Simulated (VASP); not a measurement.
MgSnO2:

```
Mg Sn O
1.0
     3.90339    0.00000    0.00000
     0.00000    3.90339    0.00000
     0.00000    0.00000    3.64187
Mg Sn O
1 1 2
Direct
  0.00000 0.00000 0.00000
  0.50000 0.50000 0.00000
  0.00000 0.50000 0.50000
  0.50000 0.00000 0.50000
```

The cell was built by a generator and needn't be a form met in nature.

| Item | Value |
| --- | --- |
| Program | VASP 6.6.1 |
| Task | relaxation of cell and atoms |
| Functional | PBE |
| Potentials or basis | VASP PAW PBE potentials, release 64 (Mg, Sn_d, O) |
| Cutoff | 520 eV |
| k mesh | 4 × 4 × 4 |
| Occupations | gaussian, width 0.15 eV |
| Spin | no spin polarisation |

At the start: pressure -4.7 GPa; volume 13.87 Å³/atom.

Q: How do energy, volume and symmetry change on relaxing?

A: Over 5 steps the energy falls by 468.4 meV/atom and the volume is 12.95 Å³/atom (-6.6 %); space group P4/mmm (No. 123, to 0.05 Å).

Step by step:
```tsv
step	energy change (eV)	largest force (eV/Å)	pressure (GPa)	volume (Å³)
1	0.0000	0.0000	-4.74	55.49
2	-1.8659	0.0000	1.54	51.18
3	-1.8685	0.0000	1.66	51.01
4	-1.8731	0.0000	-0.85	52.03
5	-1.8735	0.0000	-0.06	51.80
```

Final structure:
```xyz
4
Lattice="4.1674 0.0000 0.0000 0.0000 4.1674 0.0000 0.0000 0.0000 2.9828" Properties=species:S:1:pos:R:3 pbc="T T T"
Mg    0.0000    0.0000    0.0000
Sn    2.0837    2.0837    0.0000
O     0.0000    2.0837    1.4914
O     2.0837    0.0000    1.4914
```

Caveat: the k mesh is coarse (spacing up to 0.43 Å⁻¹), so the values aren't converged; the relaxation stopped at a loose force limit of 0.08 eV/Å, so its end isn't a converged minimum.

The PBE cell relaxation behind this (4 atoms in its input) took 22 s of wall time on one MPI rank of Intel Xeon Platinum 8488C (Sapphire Rapids). Launch command: `mpirun -np 1 vasp_std > vasp.out`. The host was shared, so the time is rough.
